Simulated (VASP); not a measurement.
Method: PBE GGA, VASP's PBE PAW potentials (set 64) (plane waves; VASP).

A VASP calculation is set up with these files.

### INCAR
```
SYSTEM = SrTiO3 on KTaO3
PREC = Normal
ENCUT = 450
EDIFF = 1E-6
NELM = 100
ALGO = Normal
LREAL = Auto
LASPH = .TRUE.
ISMEAR = 1
SIGMA = 0.1
GGA = PE
LMAXMIX = 6
LWAVE = .FALSE.
LCHARG = .FALSE.
NELMIN = 4
LDIPOL = .TRUE.
IDIPOL = 3
DIPOL = 0.5 0.5 0.5
SYMPREC = 1E-4
LVHAR = .TRUE.
LORBIT = 11
```

### POSCAR
```
SrTiO3 on KTaO3
1
    3.9050000000     0.0000000000     0.0000000000
    0.0000000000     3.9050000000     0.0000000000
    0.0000000000     0.0000000000    29.0425000000
Ta O K Ti Sr
2 12 2 2 2
Direct
  0.5000000000   0.5000000000   0.2393274172
  0.5000000000   0.5000000000   0.3906586059
  0.0000000000   0.5000000000   0.2281725403
  0.5000000000   0.0000000000   0.2281725403
  0.0000000000   0.5000000000   0.3829454925
  0.5000000000   0.5000000000   0.3042422082
  0.5000000000   0.0000000000   0.3829454925
  0.5000000000   0.5000000000   0.4524344304
  0.5000000000   0.0000000000   0.5551155225
  0.0000000000   0.5000000000   0.5551155225
  0.5000000000   0.0000000000   0.6900473883
  0.0000000000   0.0000000000   0.6245766157
  0.0000000000   0.5000000000   0.6900473883
  0.0000000000   0.0000000000   0.7593198744
  0.0000000000   0.0000000000   0.3151411118
  0.0000000000   0.0000000000   0.4628764330
  0.0000000000   1.0000000000   0.5624214866
  0.0000000000   0.0000000000   0.6936508554
  0.5000000000   0.5000000000   0.6177782231
  0.5000000000   0.5000000000   0.7510438511
```

File KPOINTS:
```
kpoints
0
Gamma
  6 6 1
```

POTCAR, in this order: Ta O K_sv Ti Sr_sv (PBE.64 set). Program: vasp_std. Read from the step before: WAVECAR.

The run wrote:

File OSZICAR:
```
       N       E                     dE             d eps       ncg     rms          rms(c)
DAV:   1    -0.158045835252E+03   -0.15805E+03   -0.16231E-03  2100   0.361E-01    0.100E+00
DAV:   2    -0.158272338807E+03   -0.22650E+00   -0.20854E+00  2216   0.528E+00    0.173E+00
DAV:   3    -0.158120744022E+03    0.15159E+00   -0.14691E-01  2168   0.242E+00    0.996E-01
DAV:   4    -0.158058663319E+03    0.62081E-01   -0.46114E-02  2156   0.145E+00    0.644E-01
DAV:   5    -0.158043610640E+03    0.15053E-01   -0.18782E-02  2040   0.818E-01    0.241E-01
DAV:   6    -0.158042668188E+03    0.94245E-03   -0.63064E-03  1784   0.302E-01    0.212E-01
DAV:   7    -0.158041512458E+03    0.11557E-02   -0.66186E-04  2320   0.115E-01    0.190E-01
DAV:   8    -0.158040585070E+03    0.92739E-03   -0.18101E-04  1996   0.788E-02    0.191E-01
DAV:   9    -0.158038459211E+03    0.21259E-02   -0.33760E-04  2164   0.162E-01    0.222E-01
DAV:  10    -0.158037646139E+03    0.81307E-03   -0.27858E-04  1880   0.706E-02    0.206E-01
DAV:  11    -0.158037670738E+03   -0.24600E-04   -0.56926E-05  1860   0.240E-02    0.205E-01
DAV:  12    -0.158037631274E+03    0.39465E-04   -0.39260E-06  1652   0.567E-03    0.205E-01
DAV:  13    -0.158037540334E+03    0.90940E-04   -0.81888E-07  1080   0.635E-03    0.205E-01
DAV:  14    -0.158037093655E+03    0.44668E-03   -0.18785E-05  1840   0.268E-02    0.206E-01
DAV:  15    -0.158036946549E+03    0.14711E-03   -0.73718E-06  1752   0.109E-02    0.206E-01
DAV:  16    -0.158036966689E+03   -0.20140E-04   -0.32587E-06  1384   0.721E-03    0.205E-01
DAV:  17    -0.158037225340E+03   -0.25865E-03   -0.40105E-06  1656   0.149E-02    0.204E-01
DAV:  18    -0.158036715913E+03    0.50943E-03   -0.13249E-05  1788   0.301E-02    0.203E-01
DAV:  19    -0.158036088908E+03    0.62701E-03   -0.32256E-05  1996   0.406E-02    0.191E-01
DAV:  20    -0.158034813467E+03    0.12754E-02   -0.20915E-04  1988   0.119E-01    0.735E-02
DAV:  21    -0.158034829211E+03   -0.15744E-04   -0.11035E-04  1912   0.452E-02    0.351E-02
DAV:  22    -0.158035180246E+03   -0.35104E-03   -0.68619E-05  1908   0.549E-02    0.121E-01
DAV:  23    -0.158035170684E+03    0.95617E-05   -0.17069E-05  1524   0.141E-02    0.125E-01
DAV:  24    -0.158035095687E+03    0.74997E-04   -0.12676E-06  1192   0.813E-03    0.116E-01
DAV:  25    -0.158035122183E+03   -0.26496E-04   -0.10022E-05  1676   0.135E-02    0.117E-01
DAV:  26    -0.158034844491E+03    0.27769E-03   -0.11979E-04  2044   0.911E-02    0.548E-02
DAV:  27    -0.158034861286E+03   -0.16794E-04   -0.42380E-05  1600   0.320E-02    0.315E-02
DAV:  28    -0.158034876502E+03   -0.15217E-04   -0.84496E-06  1640   0.113E-02    0.433E-02
DAV:  29    -0.158034861940E+03    0.14563E-04   -0.97315E-07  1072   0.605E-03    0.354E-02
DAV:  30    -0.158034839855E+03    0.22085E-04   -0.57069E-06  1688   0.162E-02    0.690E-03
DAV:  31    -0.158034876863E+03   -0.37008E-04   -0.51600E-06  1732   0.201E-02    0.426E-02
DAV:  32    -0.158034840406E+03    0.36457E-04   -0.34766E-06  1512   0.174E-02    0.789E-03
DAV:  33    -0.158034845091E+03   -0.46851E-05   -0.15304E-06  1128   0.451E-03    0.649E-03
DAV:  34    -0.158034845461E+03   -0.36986E-06   -0.14703E-07   912   0.165E-03
   1 F= -.15803485E+03 E0= -.15803466E+03  d E =-.544893E-03
```

OUTCAR:
```
------------------------ aborting loop because EDIFF is reached ----------------------------------------
  FORCE on cell =-STRESS in cart. coord.  units (eV):
  Direction    XX          YY          ZZ          XY          YZ          ZX
  --------------------------------------------------------------------------------------
  Total        2.7691125      2.7691125      6.0111530      0.0000000      0.0000000     -0.0000000
  in kB       10.0178634     10.0178634     21.7466464      0.0000000      0.0000000     -0.0000000
  external PRESSURE =      13.9274577 kB  Pullay stress =       0.0000000 kB
  volume of cell :      442.87
      direct lattice vectors                 reciprocal lattice vectors
     3.905000000  0.000000000  0.000000000     0.256081946  0.000000000  0.000000000
     0.000000000  3.905000000  0.000000000     0.000000000  0.256081946  0.000000000
     0.000000000  0.000000000 29.042500000     0.000000000  0.000000000  0.034432297
 POSITION                                       TOTAL-FORCE (eV/Angst)
 -----------------------------------------------------------------------------------
      1.95250      1.95250      6.95067        -0.000000      0.000000      1.716602
      1.95250      1.95250     11.34570        -0.000000     -0.000000     -0.764670
      0.00000      1.95250      6.62670         0.000000     -0.000000     -0.119430
      1.95250      0.00000      6.62670         0.000000     -0.000000     -0.119430
      0.00000      1.95250     11.12169        -0.000000      0.000000     -0.342924
      1.95250      1.95250      8.83595         0.000000     -0.000000     -1.385747
      1.95250      0.00000     11.12169        -0.000000     -0.000000     -0.342924
      1.95250      1.95250     13.13983        -0.000000     -0.000000      1.219423
      1.95250      0.00000     16.12194        -0.000000     -0.000000      0.427298
      0.00000      1.95250     16.12194         0.000000     -0.000000      0.427298
      1.95250      0.00000     20.04070        -0.000000     -0.000000      0.249720
      0.00000      0.00000     18.13927        -0.000000     -0.000000     -0.005735
      0.00000      1.95250     20.04070         0.000000      0.000000      0.249720
      0.00000      0.00000     22.05255        -0.000000     -0.000000      0.346654
      0.00000      0.00000      9.15249        -0.000000     -0.000000     -0.222876
      0.00000      0.00000     13.44309        -0.000000      0.000000     -0.552771
      0.00000      0.00000     16.33413         0.000000     -0.000000     -1.101465
      0.00000      0.00000     20.14535        -0.000000     -0.000000      0.364225
      1.95250      1.95250     17.94182        -0.000000     -0.000000      0.062565
      1.95250      1.95250     21.81219         0.000000     -0.000000     -0.105535
 -----------------------------------------------------------------------------------
    total drift:                                0.000000      0.000000      0.030995
  FREE ENERGIE OF THE ION-ELECTRON SYSTEM (eV)
  ---------------------------------------------------
  free  energy   TOTEN  =      -158.0348454613 eV

  energy  without entropy=     -158.0343005686  energy(sigma->0) =     -158.03466383

 total charge

# of ion       s       p       d       tot
------------------------------------------
    1        0.683   1.087   3.413   5.183
    2        0.732   1.217   3.651   5.600
    3        1.573   3.481   0.000   5.054
    4        1.573   3.481   0.000   5.054
    5        1.572   3.537   0.000   5.109
    6        1.574   3.443   0.000   5.018
    7        1.572   3.537   0.000   5.109
    8        1.581   3.462   0.000   5.044
    9        1.578   3.437   0.000   5.015
   10        1.578   3.437   0.000   5.015
   11        1.576   3.486   0.000   5.062
   12        1.582   3.495   0.000   5.077
   13        1.576   3.486   0.000   5.062
   14        1.572   3.403   0.000   4.975
   15        1.961   5.599   0.044   7.603
   16        1.959   5.582   0.039   7.580
   17        0.574   1.016   2.774   4.364
   18        0.588   1.128   2.741   4.457
   19        2.001   5.795   0.217   8.012
   20        2.002   5.778   0.215   7.994
--------------------------------------------------
tot         29.405  68.886  13.094 111.385
```
(Selected blocks of OUTCAR.)

This is a single-point run: the atoms were not relaxed at this level, and forces reach 1.7 eV/Å.  At this cut-off the stress carries a Pulay error, which pulls relaxed volumes low.

The cell is a hypothetical slab of two materials on one in-plane lattice, with vacuum, so its stress is not a bulk pressure. KTaO3 is strained to fit, and its charged TaO2 and KO layers make the slab polar. At the interface Ti sits straight above K, not above oxygen as continued perovskite stacking would have it, so the energy and forces are not those of a well-matched interface.
